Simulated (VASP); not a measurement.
# Be12N in VASP: further runs, part 2 of 3

VASP 6.6.1. Earlier steps stand in the parts before.

## Step 4: Single point, PBE+D3(BJ)

INCAR

```
SYSTEM = Be12N
ALGO     = Normal         ! electronic algorithm
EDIFF    = 1E-7           ! SCF threshold, eV
ENCUT    = 520            ! plane-wave cutoff, eV
GGA      = PE             ! functional
ISIF     = 2              ! what is computed and relaxed
ISMEAR   = -1             ! smearing method
IVDW     = 12             ! dispersion correction
LASPH    = .True.         ! aspherical terms in the spheres
LCHARG   = .False.        ! write CHGCAR
LREAL    = Auto         
LWAVE    = .False.        ! write WAVECAR
NBANDS   = 48             ! bands
NELM     = 80             ! most SCF steps
PREC     = Accurate       ! precision mode
SIGMA    = 0.1            ! smearing width, eV
```

KPOINTS

```
k-points
0
Gamma
  4 3 1
  0 0 0
```

POSCAR

```
Be12N
1.0
    4.5800000000      0.0000000000      0.0000000000
    3.4350000000      5.9495950000      0.0000000000
    0.0000000000      0.0000000000     17.3826450000
Be N
24 2
Direct
   -0.1666666387      0.2222221849      0.0575286442
    0.3333333613      0.2222221849      0.0575286442
   -0.1666667227      0.5555556303      0.0575286442
    0.3333332773      0.5555556303      0.0575286442
   -0.1666666807      0.8888889076      0.0575286442
    0.3333333193      0.8888889076      0.0575286442
    0.0004870258     -0.0002880868      0.1624594531
    0.5001689387     -0.0026971584      0.1622676526
   -0.0003428435      0.3306364551      0.1603662734
    0.5011358453      0.3304508962      0.1611090832
    0.0010259363      0.6668862334      0.1607563176
    0.5001632948      0.6668914439      0.1614004083
   -0.1735000616      0.2299406934      0.2641490981
    0.3294437888      0.2260405960      0.2639786983
   -0.1644618305      0.5568335324      0.2609947450
    0.3351832814      0.5519463090      0.2605352062
   -0.1596601242      0.8849427566      0.2662179432
    0.3334225242      0.8841289197      0.2707517757
   -0.0345029981      0.0341582914      0.3719404613
    0.4879666715      0.0164322109      0.3675287046
   -0.0082254304      0.3385585069      0.3659998809
    0.4817269666      0.3352828218      0.3697964838
   -0.1344460773      0.6756396024      0.3967141364
    0.3436170452      0.6882066763      0.3738603072
    0.3998098535      0.7608875898      0.4831694486
    0.2164580097      0.6859508925      0.4865993639
```

Potentials or basis: VASP PAW PBE potentials, release 64 (Be, N).

On the command line:

```bash
cat potpaw_PBE.64/Be/POTCAR potpaw_PBE.64/N/POTCAR > POTCAR
mpirun -np 1 vasp_std > vasp.out
```

OUTCAR:

```text
SYSTEM = Be12N
   EDIFF = 1E-7
   ENCUT = 520
   GGA = PE
   ISIF = 2
   ISMEAR = -1
   IVDW = 12
   LASPH = .True.
   LREAL = Auto
   NELM = 80
   PREC = Accurate
 IVDW          = 12

 ion  position               nearest neighbor table
   1  0.833  0.222  0.058-   9 2.21  10 2.23   7 2.25   5 2.29   6 2.29   2 2.29   2 2.29   4 2.29
                             3 2.29
   2  0.333  0.222  0.058-   9 2.22  10 2.23   8 2.26   6 2.29   5 2.29   1 2.29   1 2.29   3 2.29
                             4 2.29
   3  0.833  0.556  0.058-  11 2.23   9 2.23  12 2.24   5 2.29   6 2.29   4 2.29   4 2.29   2 2.29
[... 587 lines left out ...]
  Total     -22.44448   -16.08960    -3.67041     2.32767     0.01302     2.96507
  in kB     -75.91916   -54.42359   -12.41527     7.87341     0.04403    10.02944
  external pressure =      -47.59 kB  Pullay stress =        0.00 kB

 VOLUME and BASIS-vectors are now :
 -----------------------------------------------------------------------------
  energy-cutoff  :      520.00
  volume of cell :      473.66
      direct lattice vectors                 reciprocal lattice vectors
     4.580000000  0.000000000  0.000000000     0.218340611 -0.126059001  0.000000000
     3.435000000  5.949595000  0.000000000     0.000000000  0.168078668  0.000000000
     0.000000000  0.000000000 17.382645000     0.000000000  0.000000000  0.057528644

 POSITION                                       TOTAL-FORCE (eV/Angst)
 -----------------------------------------------------------------------------------
      4.58000      1.32213      1.00000        -0.017622     -0.027460     -0.029076
      2.29000      1.32213      1.00000        -0.015219     -0.036049     -0.036570
      5.72500      3.30533      1.00000         0.003963     -0.019465      0.020865
      3.43500      3.30533      1.00000         0.024877     -0.020775      0.042848
      6.87000      5.28853      1.00000         0.001570      0.034904      0.066872
      4.58000      5.28853      1.00000        -0.017421      0.021080      0.105793
[... 18 lines left out ...]
      4.44478      4.52697      8.39876        -1.318672     -1.039151      0.643501
      3.34762      4.08113      8.45838         1.360009      1.021254     -0.493470
 -----------------------------------------------------------------------------------
    total drift:                                0.000016     -0.002199     -0.001288

  FREE ENERGIE OF THE ION-ELECTRON SYSTEM (eV)
  ---------------------------------------------------
  free  energy   TOTEN  =      -104.5154744272 eV

  energy  without entropy=     -104.3126017106  energy(sigma->0) =     -104.41403807
```

Wall time 5.5 min (1 thread of Intel Xeon 6975P-C (Granite Rapids), shared host); peak memory 0.58 GiB.

What came out:

```
Free energy                : -104.5155 eV
Largest force              : 1.798 eV/Å
Band gap on the k mesh     : zero (bands 29 and 30 overlap by 0.51 eV)
Dispersion energy per atom : -0.239 eV
```

Forces in eV/Å, atoms in the order of the input:
```
Be  -0.018 -0.027 -0.029
Be  -0.015 -0.036 -0.037
Be   0.004 -0.019  0.021
Be   0.025 -0.021  0.043
Be   0.002  0.035  0.067
Be  -0.017  0.021  0.106
Be  -0.033 -0.019  0.051
Be  -0.015  0.065 -0.039
Be  -0.009  0.011  0.020
Be  -0.078 -0.032  0.026
Be  -0.068  0.039  0.177
Be  -0.017  0.006  0.165
Be  -0.198 -0.057 -0.144
Be  -0.084 -0.022  0.043
Be  -0.170 -0.002  0.362
Be  -0.210 -0.063  0.175
Be  -0.061 -0.076  0.319
Be   0.005  0.213 -0.170
Be  -0.452  0.227 -0.579
Be  -0.395  0.373 -0.003
Be  -0.475 -0.192  0.020
Be  -0.211 -0.133 -0.420
Be   0.901 -0.115 -0.632
Be   1.548 -0.157  0.309
N   -1.319 -1.039  0.644
N    1.360  1.021 -0.493
```

Levels at points of the mesh, in eV from the Fermi level:
| k point | band 25 | band 26 | band 27 | band 28 | band 29 | band 30 | band 31 | band 32 | band 33 | band 34 |
| --- | --- | --- | --- | --- | --- | --- | --- | --- | --- | --- |
| (0.00, 0.00, 0.00) | -1.54 | -1.05 | -0.66 | -0.36 | -0.20 | -0.13 | 0.90 | 1.25 | 1.82 | 2.12 |
| (0.50, 0.00, 0.00) | -0.77 | -0.43 | -0.29 | -0.14 | -0.12 | 0.14 | 0.39 | 0.68 | 1.34 | 1.57 |

Caveat: the k points lie up to 0.38 Å⁻¹ apart, too coarse for converged energies and pressures of a metal; the standard files for N, O and F lose accuracy on very short bonds; there is no dipole correction, which matters where the two faces differ.

## Step 5: Single point, PBE+D3(BJ)

INCAR

```
PREC = Accurate
ENCUT = 520
EDIFF = 1E-6
ISMEAR = -1
SIGMA = 0.1
LREAL = Auto
LASPH = True
NELM = 60
ALGO = Normal
ISIF = 2
LWAVE = False
LCHARG = False
GGA = PE
IVDW = 12
NBANDS = 48
```

KPOINTS

```
regular mesh
0
Gamma
  4 3 1
```

POSCAR

```
Be12N
1.0
    4.5800000000      0.0000000000      0.0000000000
    3.4350000000      5.9495950000      0.0000000000
    0.0000000000      0.0000000000     17.3826450000
Be N
24 2
Direct
   -0.1666666387      0.2222221849      0.0575286442
    0.3333333613      0.2222221849      0.0575286442
   -0.1666665966      0.5555554622      0.0575286442
    0.3333334034      0.5555554622      0.0575286442
   -0.1666666807      0.8888889076      0.0575286442
    0.3333333193      0.8888889076      0.0575286442
    0.0005656004      0.0004738138      0.1623486529
    0.4999923636     -0.0034756988      0.1627441048
   -0.0015759959      0.3304818227      0.1603323890
    0.5021420414      0.3304685445      0.1608552668
    0.0025156982      0.6669642219      0.1600989953
    0.4988307808      0.6679473141      0.1605658978
   -0.1720340877      0.2325109524      0.2657549527
    0.3269986931      0.2281441006      0.2646420036
   -0.1621350493      0.5567864703      0.2592795860
    0.3375669240      0.5523372599      0.2596004808
   -0.1558803958      0.8828987519      0.2670561931
    0.3349303774      0.8793289291      0.2714520719
   -0.0157767334      0.0341945964      0.3794621590
    0.4864469719      0.0143260171      0.3711119913
   -0.0017098730      0.3420911844      0.3659833702
    0.4726804748      0.3455477222      0.3760009481
   -0.2022036080      0.6876071396      0.4133269131
    0.2728737592      0.6947825860      0.3776398816
    0.3887120383      0.8303667729      0.4382756479
    0.1700639527      0.5915930412      0.4515834040
```

On the command line:

```bash
cat potpaw_PBE.64/Be/POTCAR potpaw_PBE.64/N/POTCAR > POTCAR
mpirun -np 1 vasp_std > vasp.out
```

Run time: 5.4 min. Hardware: 1 thread of Intel Xeon 6975P-C (Granite Rapids), shared host; peak memory 0.58 GiB.

The run converged. Its results:

- Free energy: -105.6584 eV
- Largest force: 4.440 eV/Å
- Band gap on the k mesh: zero (bands 29 and 30 overlap by 0.59 eV)
- Dispersion energy per atom: -0.239 eV

Forces on the atoms (eV/Å):
```
Be  -0.053 -0.014  0.143
Be   0.038 -0.061 -0.055
Be   0.055  0.004 -0.054
Be  -0.017 -0.016 -0.046
Be  -0.042  0.060  0.001
Be   0.031 -0.002  0.111
Be   0.007 -0.006  0.004
Be  -0.014  0.040  0.018
Be  -0.036  0.001  0.079
Be  -0.002 -0.041  0.034
Be  -0.003  0.002  0.138
Be  -0.031  0.006  0.029
Be  -0.021 -0.073  0.252
Be  -0.060  0.050  0.285
Be  -0.119 -0.024  0.303
Be  -0.067 -0.018  0.172
Be   0.047 -0.158  0.501
Be   0.005  0.049 -0.521
Be   0.650 -0.222  0.945
Be  -0.633  0.205  0.826
Be   0.060 -0.147  0.097
Be  -0.030  0.366  0.943
Be  -0.309  0.510  1.790
Be   0.467 -0.182  0.686
N    1.361  2.417 -3.467
N   -1.284 -2.746 -3.213
```

Levels at points of the mesh, in eV from the Fermi level:
| k point | band 26 | band 27 | band 28 | band 29 | band 30 | band 31 | band 32 | band 33 |
| --- | --- | --- | --- | --- | --- | --- | --- | --- |
| (0.00, 0.00, 0.00) | -1.23 | -0.74 | -0.68 | -0.19 | -0.05 | 1.01 | 1.29 | 1.42 |
| (0.50, 0.00, 0.00) | -0.61 | -0.19 | -0.15 | -0.15 | 0.05 | 0.48 | 0.99 | 1.37 |

Caveat: the k points lie up to 0.38 Å⁻¹ apart, too coarse for converged energies and pressures of a metal; there is no dipole correction, which matters where the two faces differ.

(Continued in part 3 of 3.)
